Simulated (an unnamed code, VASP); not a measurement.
# Cross-check of GePt between VASP and the unnamed code, part 2 of 2

Aim: how closely do two programs agree when they are given the same cell, functional and k mesh? The cell is generated by rule, not measured, and may not be a known phase. The cell is taken from a series of runs on this material, whose earlier steps may have relaxed, scaled, displaced or heated it; both programs get it as it stands.

VASP 6.6.1 and the unnamed code.

So far. Step 3 (unnamed code: single point, PBE, pair 1): The run ends at a pressure of -0.77 GPa, with forces up to 0.12 eV/Å. Step 5 (VASP: single point, PBE, pair 2): The run ends at a pressure of -1.81 GPa, with forces up to 0.29 eV/Å.

The structure was built from a prototype and need not be the compound's stable phase.

## 6. The unnamed code: single point, PBE, pair 2

Level of this step: the unnamed code beside VASP: Kohn-Sham DFT, plane waves, PBE (unnamed code).

The same cell, functional, mesh and smearing now go to the unnamed code, which takes its cutoff from its data sets.

The cell is taken from a series of runs on this material, whose earlier steps may have relaxed, scaled, displaced or heated it; both programs get it as it stands.

input.yaml

```yaml
crystal:
  lattice:
    - [-3.9283139825, -2.8143e-06, 0.0]
    - [0.0, 0.0, -6.680801802]
    - [4.8745e-06, -6.8040394059, 0.0]
  atoms:
    - { symbol: Pt, position: [0.5481338111, 0.9962054148, 0.1666666667] }
    - { symbol: Pt, position: [-0.0481338111, 0.9962054148, 0.6666666667] }
    - { symbol: Pt, position: [-0.0481338111, 0.4962054148, 0.3333333333] }
    - { symbol: Pt, position: [0.5481338111, 0.4962054148, 0.8333333333] }
    - { symbol: Ge, position: [0.44399633, 0.6287945852, 0.1666666667] }
    - { symbol: Ge, position: [0.05600367, 0.6287945852, 0.6666666667] }
    - { symbol: Ge, position: [0.05600367, 0.1287945852, 0.3333333333] }
    - { symbol: Ge, position: [0.44399633, 0.1287945852, 0.8333333333] }
kpoints:
  mp_grid: { grid: [10, 6, 6] }
hamiltonian:
  xc: pbe
scf:
  occupations: { method: methfessel_paxton, width: 0.2 }
output:
  forces: true
  stress: true
  eigenvalues: true
```

Command:

```bash
dft run input.yaml --threads 4 --pin off --max-ram 7168MiB --backend cpu --events-out ev --progress --plain --runs-dir out
```

Numbers of over 12 decimals in the logs are rounded to 6 here.

The log of the run:

```text
[...]
Crystal: 8 atoms, lattice volume = 178.567 Å³
Basis set: ecut = 420 eV, 3505 PW (Γ), exchange–correlation on 54×90×96 points (8 copies of the dense FFT grid, shifted against one another)
Bands: 77, of which v1, the nominal top of the filled ones, is band 64 counted from 1 (63 counted from 0)
Symmetry: 4 space group operations
[...]
k-points: 96 of 360 (time reversal used)
[...]
k-point 0: bands = [... 60 lower, 9.0072, 9.6748, 9.6921, 10.4709, 11.9427, 13.0541, 14.4949, 14.6296, ... 9 higher]
  k-point 1: bands = [... 60 lower, 9.0442, 9.6644, 10.2523, 10.7697, 12.0798, 13.2937, 14.1395, 14.4391, ... 9 higher]
  k-point 2: bands = [... 60 lower, 9.2185, 9.8756, 10.5123, 12.0296, 12.3857, 12.9899, 13.5620, 14.3026, ... 9 higher]
  k-point 95: bands = [... 60 lower, 9.0448, 9.0448, 9.0448, 9.0448, 12.7087, 12.7087, 12.7087, 12.7087, ... 9 higher]
[key lines of the parts left out:]
SCF converged after 6 iterations
Free energy (F): -67273.551312 eV
Fermi energy:    11.415231 eV
P = ⅓ Tr σ = -1.8079 GPa (-18.079 kbar)
```

Elapsed: 33 s, on 4 threads of Arm Neoverse V1, shared host; peak memory 1.1 GiB.

The run ends at a pressure of -1.81 GPa, with forces up to 0.28 eV/Å.

## 7. Differences

What differs besides the data sets and the points named for the pairs above, as far as they apply: the data sets hold 128 valence electrons in the unnamed code (on its default PAW (the set named soft_2) files) and 96 in VASP. Total energies have different zeros and are not compared.

Compared:

```tsv
quantity	unnamed code	VASP	difference
pressure (GPa)	-1.81	-1.81	0.00
```

Forces (eV/Å; atoms numbered as in POSCAR):

```tsv
atom	unnamed code x, y, z	VASP x, y, z
Pt1	0.053, 0.171, 0.170	0.054, 0.174, 0.173
Pt2	-0.053, 0.171, 0.170	-0.054, 0.174, 0.173
Pt3	-0.053, -0.171, 0.170	-0.054, -0.174, 0.173
Pt4	0.053, -0.171, 0.170	0.054, -0.174, 0.173
Ge5	-0.110, 0.200, -0.170	-0.108, 0.202, -0.173
Ge6	0.110, 0.200, -0.170	0.108, 0.202, -0.173
Ge7	0.110, -0.200, -0.170	0.108, -0.202, -0.173
Ge8	-0.110, -0.200, -0.170	-0.108, -0.202, -0.173
```

The forces differ by 2.6 meV/Å r.m.s., which is 1.7 % of the r.m.s. force of 0.156 eV/Å (both taken over all components).

## 8. VASP: single point, PBE, pair 3

With cell and atoms fixed, the geometry can't cause a difference; cores, projectors, grids and the points listed under the comparison can.

INCAR

```
SYSTEM = GePt
PREC = Accurate
ENCUT = 500
EDIFF = 1E-06
NELM = 120
ISMEAR = 1
SIGMA = 0.2
LREAL = .FALSE.
ALGO = Normal
GGA = PE
NBANDS = 59
LASPH = .TRUE.
LORBIT = 11
LWAVE = .FALSE.
LCHARG = .FALSE.
ISIF = 2
GGA_COMPAT = .FALSE.
KPAR = 2
```

POSCAR

```
GePt
1.0
   -3.9283139825     -0.0000028143      0.0000000000
    0.0000000000      0.0000000000     -6.6808018020
    0.0000048745     -6.8040394059      0.0000000000
Pt Ge
4 4
Direct
    0.5700128161      0.9962054148      0.1666666667
    0.9299871839      0.9962054148      0.6666666667
    0.9299871839      0.4962054148      0.3333333333
    0.5700128161      0.4962054148      0.8333333333
    0.4185401163      0.6287945852      0.1666666667
    0.0814598837      0.6287945852      0.6666666667
    0.0814598837      0.1287945852      0.3333333333
    0.4185401163      0.1287945852      0.8333333333
```

KPOINTS

```
Automatic mesh
0
Gamma
10 6 6
0 0 0
```

Potentials, in the order of the species: Pt and Ge_d (PBE family, release 64).

Command:

```bash
mpirun -np 2 vasp_std
```

The log of the run:

```text
[... set-up lines as in an earlier step ...]
 entering main loop
       N       E                     dE             d eps       ncg     rms          rms(c)
DAV:   1     0.119697475087E+04    0.11970E+04   -0.41413E+04 15298   0.363E+03
DAV:   2     0.179706978147E+03   -0.10173E+04   -0.97233E+03 11376   0.106E+03
DAV:   3    -0.274888530147E+02   -0.20720E+03   -0.19209E+03 12357   0.229E+02
DAV:   4    -0.446874406775E+02   -0.17199E+02   -0.16724E+02 12987   0.770E+01
[...]
DAV:  11    -0.438766771236E+02   -0.12286E-04   -0.22833E-04 12486   0.100E-01    0.251E-02
DAV:  12    -0.438766947422E+02   -0.17619E-04   -0.26441E-05 12237   0.227E-02    0.691E-03
DAV:  13    -0.438766944540E+02    0.28825E-06   -0.15331E-06  8617   0.767E-03
   1 F= -.43876694E+02 E0= -.43879542E+02  d E =0.854271E-02
```

OUTCAR, selected parts (step 8):

```text
  Total       -1.0433127     -4.6574901     -5.8356177      0.0000026      0.0000000     -0.0000000
  in kB       -9.3610265    -41.7888979    -52.3595394      0.0000232      0.0000000     -0.0000000
  external PRESSURE =     -34.5031546 kB  Pullay stress =       0.0000000 kB

 POSITION                                       TOTAL-FORCE (eV/Angst)
 -----------------------------------------------------------------------------------
     -2.23919     -1.13401     -6.65545         0.216133      0.321666      0.301104
     -3.65328     -4.53603     -6.65545        -0.216134      0.321666      0.301104
     -3.65328     -2.26802     -3.31505        -0.216133     -0.321666      0.301104
     -2.23919     -5.67003     -3.31505         0.216134     -0.321666      0.301104
     -1.64416     -1.13401     -4.20085        -0.310054      0.379150     -0.301104
     -0.32000     -4.53603     -4.20085         0.310053      0.379150     -0.301104
     -0.32000     -2.26801     -0.86045         0.310054     -0.379150     -0.301104
     -1.64415     -5.67003     -0.86045        -0.310053     -0.379150     -0.301104
 -----------------------------------------------------------------------------------
    total drift:                                0.000000      0.000025      0.002678

  FREE ENERGIE OF THE ION-ELECTRON SYSTEM (eV)
  ---------------------------------------------------
  free  energy   TOTEN  =       -43.8766944540 eV

  energy  without entropy=      -43.8852371664  energy(sigma->0) =      -43.87954202

[... 2 parts as in an earlier step ...]

[... 1 further part left out ...]
[key lines of the parts left out:]
E-fermi :   5.5175
```

The run ends at a pressure of -3.45 GPa, with forces up to 0.57 eV/Å.

## 9. The unnamed code: single point, PBE, pair 3

The same cell, functional, mesh and smearing now go to the unnamed code, which takes its cutoff from its data sets.

The cell is taken from a series of runs on this material, whose earlier steps may have relaxed, scaled, displaced or heated it; both programs get it as it stands.

input.yaml

```yaml
crystal:
  lattice:
    - [-3.9283139825, -2.8143e-06, 0.0]
    - [0.0, 0.0, -6.680801802]
    - [4.8745e-06, -6.8040394059, 0.0]
  atoms:
    - { symbol: Pt, position: [0.5700128161, 0.9962054148, 0.1666666667] }
    - { symbol: Pt, position: [-0.0700128161, 0.9962054148, 0.6666666667] }
    - { symbol: Pt, position: [-0.0700128161, 0.4962054148, 0.3333333333] }
    - { symbol: Pt, position: [0.5700128161, 0.4962054148, 0.8333333333] }
    - { symbol: Ge, position: [0.4185401163, 0.6287945852, 0.1666666667] }
    - { symbol: Ge, position: [0.0814598837, 0.6287945852, 0.6666666667] }
    - { symbol: Ge, position: [0.0814598837, 0.1287945852, 0.3333333333] }
    - { symbol: Ge, position: [0.4185401163, 0.1287945852, 0.8333333333] }
kpoints:
  mp_grid: { grid: [10, 6, 6] }
hamiltonian:
  xc: pbe
scf:
  occupations: { method: methfessel_paxton, width: 0.2 }
output:
  forces: true
  stress: true
  eigenvalues: true
```

Command:

```bash
dft run input.yaml --threads 4 --pin off --max-ram 7168MiB --backend cpu --events-out ev --progress --plain --runs-dir out
```

The log of the run:

```text
[...]
Crystal: 8 atoms, lattice volume = 178.567 Å³
Basis set: ecut = 420 eV, 3505 PW (Γ), exchange–correlation on 54×90×96 points (8 copies of the dense FFT grid, shifted against one another)
Bands: 77, of which v1, the nominal top of the filled ones, is band 64 counted from 1 (63 counted from 0)
Symmetry: 4 space group operations
[...]
k-points: 96 of 360 (time reversal used)
[...]
k-point 0: bands = [... 60 lower, 9.1363, 9.6773, 9.7436, 10.4868, 12.0940, 13.0273, 14.4340, 14.6525, ... 9 higher]
  k-point 1: bands = [... 60 lower, 9.1551, 9.7451, 10.2931, 10.7932, 12.1838, 13.2253, 14.2197, 14.4236, ... 9 higher]
  k-point 2: bands = [... 60 lower, 9.3150, 9.9278, 10.6042, 12.0253, 12.3533, 13.1186, 13.4254, 14.2710, ... 9 higher]
  k-point 95: bands = [... 60 lower, 9.1077, 9.1077, 9.1077, 9.1077, 12.6538, 12.6538, 12.6538, 12.6538, ... 9 higher]
[key lines of the parts left out:]
SCF converged after 6 iterations
Free energy (F): -67273.425720 eV
Fermi energy:    11.439457 eV
P = ⅓ Tr σ = -3.4370 GPa (-34.370 kbar)
```

Elapsed: 33 s, on 4 threads of Arm Neoverse V1, shared host; peak memory 1.2 GiB.

The run ends at a pressure of -3.44 GPa, with forces up to 0.57 eV/Å.

## 10. Side by side

What differs besides the data sets and the points named for the pairs above, as far as they apply: the data sets hold 128 valence electrons in the unnamed code (on its default PAW (the set named soft_2) files) and 96 in VASP. Total energies have different zeros and are not compared.

The two programs side by side:

```tsv
quantity	unnamed code	VASP	difference
pressure (GPa)	-3.44	-3.45	+0.01
```

Forces (eV/Å; atoms numbered as in POSCAR):

```tsv
atom	unnamed code x, y, z	VASP x, y, z
Pt1	0.215, 0.316, 0.296	0.216, 0.322, 0.301
Pt2	-0.215, 0.316, 0.296	-0.216, 0.322, 0.301
Pt3	-0.215, -0.316, 0.296	-0.216, -0.322, 0.301
Pt4	0.215, -0.316, 0.296	0.216, -0.322, 0.301
Ge5	-0.314, 0.374, -0.296	-0.310, 0.379, -0.301
Ge6	0.314, 0.374, -0.296	0.310, 0.379, -0.301
Ge7	0.314, -0.374, -0.296	0.310, -0.379, -0.301
Ge8	-0.314, -0.374, -0.296	-0.310, -0.379, -0.301
```

The forces differ by 4.6 meV/Å r.m.s., which is 1.5 % of the r.m.s. force of 0.309 eV/Å (both taken over all components).

## 11. Summary of results

| Quantity | Value |
| --- | --- |
| r.m.s. force difference (single point, PBE, pair 1) | 1.5 meV/Å |
| r.m.s. force difference (single point, PBE, pair 2) | 2.6 meV/Å |
| r.m.s. force difference (single point, PBE, pair 3) | 1.5 % of the r.m.s. force |

What this shows: The r.m.s. force difference is 1.5 % of the r.m.s. force (single point, PBE, pair 3), within the 3 % picked in this series as the mark of a large difference. The data sets hold unlike numbers of valence electrons (128 in the unnamed code and 96 in VASP), so part of the differences may come from the potentials. Such differences can come from data sets, numerical settings and the points named under the comparisons, not from the functional's error against experiment.

[Lines on the potential files, build, host, timing and source positions are cut from VASP's logs without a mark.]

[Logs are printed without paths, hosts, clocks, repeated set-up lines and the standing remarks that a program may print on its own settings, such as how far it seeks lower states.]

[Hosts, paths, dates, database ids (printed as entryN), source tags and the programs' standing remarks are cut or masked in the printed files.]

[VASP runs that did not converge can be left out without a line of their own.]
